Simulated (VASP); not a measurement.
Output of a VASP run:

File OUTCAR:
```
 ion  position               nearest neighbor table
   1  0.250  0.250  0.250-   9 1.97  10 1.97   8 1.97
   2  0.750  0.750  0.750-   6 1.97   7 1.97   5 1.97
   3  0.000  0.000  0.000-   5 1.98   8 1.98   6 1.98   9 1.98   7 1.98  10 1.98
   4  0.500  0.500  0.500-   5 1.98   8 1.98   7 1.98  10 1.98   9 1.98   6 1.98
   5  0.130  0.370  0.750-   2 1.97   3 1.98   4 1.98
   6  0.750  0.130  0.370-   2 1.97   3 1.98   4 1.98
   7  0.370  0.750  0.130-   2 1.97   4 1.98   3 1.98
   8  0.870  0.630  0.250-   1 1.97   3 1.98   4 1.98
   9  0.250  0.870  0.630-   1 1.97   3 1.98   4 1.98
  10  0.630  0.250  0.870-   1 1.97   4 1.98   3 1.98
  LATTYP: Found a trigonal (rhomboedric) cell.
 ALAT       =     5.4415857765
 COS(alpha) =     0.5465640186
 Subroutine PRICEL returns:
 Original cell was already a primitive cell.
 Subroutine GETGRP returns: Found 12 space group operations
The static configuration has the point symmetry S_6 .
 The point group associated with its full space group is D_3d.
The dynamic configuration has the point symmetry S_6 .
 Subroutine INISYM returns: Found 12 space group operations
 Subroutine IBZKPT returns following result:
 Found     44 irreducible k-points:

 Following reciprocal coordinates:
            Coordinates               Weight
  0.000000  0.000000  0.000000      1.000000
  0.142857  0.000000  0.000000      6.000000
  0.285714  0.000000  0.000000      6.000000
  0.428571  0.000000  0.000000      6.000000
  0.142857  0.142857  0.000000      6.000000
  0.285714  0.142857 -0.000000     12.000000
  0.428571  0.142857  0.000000     12.000000
 -0.428571  0.142857 -0.000000     12.000000
 -0.285714  0.142857 -0.000000     12.000000
 -0.142857  0.142857  0.000000      6.000000
  0.285714  0.285714  0.000000      6.000000
  0.428571  0.285714  0.000000     12.000000
 -0.428571  0.285714 -0.000000     12.000000
 -0.285714  0.285714  0.000000      6.000000
  0.428571  0.428571  0.000000      6.000000
 -0.428571  0.428571  0.000000      6.000000
  0.142857  0.142857  0.142857      2.000000
  0.285714  0.142857  0.142857      6.000000
  0.428571  0.142857  0.142857      6.000000
 -0.428571  0.142857  0.142857      6.000000
 -0.285714  0.142857  0.142857      6.000000
 -0.142857  0.142857  0.142857      6.000000
  0.285714  0.285714  0.142857      6.000000
  0.428571  0.285714  0.142857     12.000000
 -0.428571  0.285714  0.142857     12.000000
 -0.285714  0.285714  0.142857     12.000000
 -0.142857  0.285714  0.142857     12.000000
  0.428571  0.428571  0.142857      6.000000
 -0.428571  0.428571  0.142857     12.000000
 -0.285714  0.428571  0.142857     12.000000
 -0.142857  0.428571  0.142857     12.000000
 -0.428571 -0.428571  0.142857      6.000000
 -0.285714 -0.428571  0.142857     12.000000
 -0.285714 -0.285714  0.142857      6.000000
  0.285714  0.285714  0.285714      2.000000
  0.428571  0.285714  0.285714      6.000000
 -0.428571  0.285714  0.285714      6.000000
 -0.285714  0.285714  0.285714      6.000000
  0.428571  0.428571  0.285714      6.000000
 -0.428571  0.428571  0.285714     12.000000
   k-points           NKPTS =     44   k-points in BZ     NKDIM =     44   number of bands    NBANDS=    120
   number of dos      NEDOS =   1001   number of ions     NIONS =     10
   total plane-waves  NPLWV =  64000
   dimension x,y,z NGX =    40 NGY =   40 NGZ =   40
   dimension x,y,z NGXF=    80 NGYF=   80 NGZF=   80
   ions per type =               2   2   6
   PREC   = accura    normal or accurate (medium, high low for compatibility)
   ISTART =      0    job   : 0-new  1-cont  2-samecut
   ICHARG =      2    charge: 1-file 2-atom 10-const
   ISPIN  =      1    spin polarized calculation?
   LNONCOLLINEAR =      F non collinear calculations
   LSORBIT =      F    spin-orbit coupling
   INIWAV =      1    electr: 0-lowe 1-rand  2-diag
   ENCUT  =  520.0 eV  38.22 Ry    6.18 a.u.  10.12 10.12 10.12*2*pi/ulx,y,z
...
```

**OSZICAR**
```
       N       E                     dE             d eps       ncg     rms          rms(c)
DAV:   1     0.654133363842E+03    0.65413E+03   -0.28138E+04 10560   0.598E+02
DAV:   2    -0.511398619981E+02   -0.70527E+03   -0.65225E+03 10928   0.224E+02
DAV:   3    -0.960328917598E+02   -0.44893E+02   -0.43432E+02 15568   0.562E+01
DAV:   4    -0.100170106500E+03   -0.41372E+01   -0.40202E+01 17968   0.130E+01
DAV:   5    -0.100249271092E+03   -0.79165E-01   -0.79143E-01 12944   0.193E+00    0.267E+01
DAV:   6    -0.836338108180E+02    0.16615E+02   -0.85939E+00 16568   0.190E+01    0.925E+00
DAV:   7    -0.832661288966E+02    0.36768E+00   -0.23015E+00 13480   0.491E+00    0.555E+00
DAV:   8    -0.833918895558E+02   -0.12576E+00   -0.57591E-01 16248   0.375E+00    0.406E+00
DAV:   9    -0.831938304381E+02    0.19806E+00   -0.11264E-01 15184   0.193E+00    0.930E-01
DAV:  10    -0.831848014656E+02    0.90290E-02   -0.18121E-02 15456   0.501E-01    0.398E-01
DAV:  11    -0.831818603634E+02    0.29411E-02   -0.20860E-03 17648   0.228E-01    0.581E-02
DAV:  12    -0.831819159186E+02   -0.55555E-04   -0.46546E-04 13520   0.802E-02    0.476E-02
DAV:  13    -0.831819289775E+02   -0.13059E-04   -0.45845E-05 13864   0.265E-02    0.104E-02
DAV:  14    -0.831819280948E+02    0.88269E-06   -0.68395E-06 15032   0.942E-03    0.548E-03
DAV:  15    -0.831819278997E+02    0.19507E-06   -0.68824E-07 14280   0.372E-03    0.326E-03
DAV:  16    -0.831819275946E+02    0.30514E-06   -0.11828E-07 13648   0.120E-03    0.676E-04
DAV:  17    -0.831819275802E+02    0.14310E-07   -0.43401E-08  8192   0.724E-04
   1 F= -.83181928E+02 E0= -.83181928E+02  d E =-.196262E-79
 imaginary and real dielectric function
```

**OUTCAR**
```
------------------------ aborting loop because EDIFF is reached ----------------------------------------
  FORCE on cell =-STRESS in cart. coord.  units (eV):
  Direction    XX          YY          ZZ          XY          YZ          ZX
  --------------------------------------------------------------------------------------
  Total        0.0805958      0.0805958      0.0455177      0.0000000      0.0000000     -0.0000000
  in kB        1.2216108      1.2216107      0.6899230      0.0000000      0.0000000     -0.0000000
  external PRESSURE =       1.0443815 kB  Pullay stress =       0.0000000 kB
  volume of cell :      105.70
      direct lattice vectors                 reciprocal lattice vectors
     2.591006314  1.495918112  4.545302085     0.192975215  0.111414298  0.073335793
    -2.591006314  1.495918112  4.545302085    -0.192975215  0.111414298  0.073335793
     0.000000000 -2.991836223  4.545302085     0.000000000 -0.222828597  0.073335793
 POSITION                                       TOTAL-FORCE (eV/Angst)
 -----------------------------------------------------------------------------------
      0.00000      0.00000      3.40898        -0.000000      0.000000     -0.000000
      0.00000      0.00000     10.22693        -0.000000      0.000000     -0.000000
      0.00000      0.00000      0.00000        -0.000000      0.000000     -0.000000
      0.00000      0.00000      6.81795        -0.000000      0.000000     -0.000000
     -0.62145     -1.49592      5.68163        -0.002077      0.000000     -0.000000
      1.60623      0.20977      5.68163         0.001039     -0.001799     -0.000000
     -0.98478      1.28615      5.68163         0.001039      0.001799     -0.000000
      0.62145      1.49592      7.95428         0.002077      0.000000      0.000000
     -1.60623     -0.20977      7.95428        -0.001039      0.001799     -0.000000
      0.98478     -1.28615      7.95428        -0.001039     -0.001799     -0.000000
 -----------------------------------------------------------------------------------
    total drift:                               -0.000000      0.000000     -0.000000
  FREE ENERGIE OF THE ION-ELECTRON SYSTEM (eV)
  ---------------------------------------------------
  free  energy   TOTEN  =       -83.1819275802 eV

  energy  without entropy=      -83.1819275802  energy(sigma->0) =      -83.18192758

 plasma frequency squared (from intraband transitions) (eV^2)
  --------------------------------------------------------------------------------------
       0.000       0.000       0.000
       0.000       0.000       0.000
       0.000       0.000       0.000

 plasma frequency squared (from interband transitions, int dw w eps(2)(w)) (eV^2)
  --------------------------------------------------------------------------------------
     646.659       0.000      -0.000       0.000       0.000       0.000
      -0.000      -0.000     646.659       0.000      -0.000      -0.000
       0.000      -0.000      -0.000       0.000     646.107       0.000
```
(Selected blocks of OUTCAR.)

### POSCAR
```
LiNbO3
1
    2.5910063143     1.4959181117     4.5453020851
   -2.5910063143     1.4959181117     4.5453020851
    0.0000000000    -2.9918362234     4.5453020851
Li Nb O
2 2 6
Direct
  0.2500000000   0.2500000000   0.2500000000
  0.7500000000   0.7500000000   0.7500000000
  0.0000000000   0.0000000000   0.0000000000
  0.5000000000   0.5000000000   0.5000000000
  0.1300763473   0.3699236527   0.7500000000
  0.7500000000   0.1300763473   0.3699236527
  0.3699236527   0.7500000000   0.1300763473
  0.8699236527   0.6300763473   0.2500000000
  0.2500000000   0.8699236527   0.6300763473
  0.6300763473   0.2500000000   0.8699236527
```

Q: Write an INCAR and KPOINTS that could have produced this output.

A: This is not unique; one that fits is the input of the run itself, PBEsol GGA, plane waves, VASP's PBE PAW potentials (set 64).

INCAR:
```
SYSTEM = LiNbO3
PREC = Accurate
ENCUT = 520
EDIFF = 1E-7
NELM = 100
ALGO = Normal
LREAL = .FALSE.
LASPH = .TRUE.
ISMEAR = 0
SIGMA = 0.01
GGA = PS
LMAXMIX = 4
LWAVE = .FALSE.
LCHARG = .FALSE.
LOPTICS = .TRUE.
NBANDS = 120
NEDOS = 1001
CSHIFT = 0.1
```

### KPOINTS
```
Regular mesh
0
Gamma
 7 7 7
0 0 0
```

POTCAR, in this order: Li_sv Nb_sv O (PBE.64 set). Program: vasp_std.

The dielectric response may not be converged in the k-mesh; for small gaps it tends to come out too large.

The structure comes from a measured LiNbO3 entry (R-3c) of the Crystallography Open Database, whose conditions weren't checked. It was relaxed first, which changed the volume by -5 %.
